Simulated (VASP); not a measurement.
# C₂H₂S: convergence, self-consistent run

C₂H₂S, molecule in box, 5 atoms in the cell. AM05; PAW potentials C, S, H (PBE set). VASP 6.6.1.

Wanted: energy within 1 meV/atom.

What the run is for: comparing ways to reach the ground state; Accuracy asked: standard.

POSCAR:
```
H2C2S
1.0
   14.0000000000      0.0000000000      0.0000000000
    0.0000000000     11.0000000000      0.0000000000
    0.0000000000      0.0000000000     10.0000000000
C S H
2 1 2
Direct
    0.4309035700      0.4394681800      0.5059700000
    0.5164392900      0.4502227300      0.5083900000
    0.6363107100      0.4525954500      0.5141200000
    0.3551892900      0.4311590900      0.5036000000
    0.6466678600      0.5726590900      0.4926800000
```

## Way to the ground state (with a PBE run first, the time holds both)

| Way to the ground state (with a PBE run first, the time holds both) | Energy less reference (meV/atom) | Time (s) |
|---|---|---|
| plain run (ALGO Normal) | no result | 497 |
| PBE orbitals, then all bands at once (ALGO All, ISEARCH 1) | 0.0 | 1182 |
| PBE orbitals, then ALGO Normal | no result | 619 |
| ALGO Fast | no result | 536 |
| all bands at once from scratch | 0.0 | 504 |
| PBE orbitals, then damped steps (TIME 0.2) | no result | 674 |
| PBE orbitals, then damped steps (TIME 0.5) | no result | 629 |

Chosen: all bands at once from scratch, the fastest of those that stay within the tolerance.

## The input

INCAR:
```
SYSTEM = H2C2S
GGA      = AM             ! functional
ISMEAR   = 0              ! smearing method
SIGMA    = 0.03           ! smearing width, eV
LWAVE    = .False.        ! write WAVECAR
LCHARG   = .False.        ! write CHGCAR
ISIF     = 0              ! what is computed and relaxed
NELM     = 100            ! most SCF steps
ALGO     = All            ! electronic algorithm
PREC     = Accurate       ! precision mode
LASPH    = .True.         ! aspherical terms in the spheres
LREAL    = .False.        ! projectors in reciprocal space
EDIFF    = 1E-6           ! SCF threshold, eV
GGA_COMPAT= .False.      
ENCUT    = 520            ! plane-wave cutoff, eV
EFERMI   = MIDGAP       
NELMDL   = -8           
ISEARCH  = 1             
```

KPOINTS:
```
k-points
0
Gamma
  1 1 1
```

Commands:
```
cat potpaw_PBE.64/C/POTCAR potpaw_PBE.64/S/POTCAR potpaw_PBE.64/H/POTCAR > POTCAR
mpirun -np 1 vasp_gam > vasp.out
```

Limits: AM05 has spurious low states in the vacuum, which this run leaves empty, so it isn't the lowest filling of the levels.

The chosen input took VASP 6.6.1 504 s on 1 core (Intel Xeon 6975P-C (Granite Rapids)), a shared host.
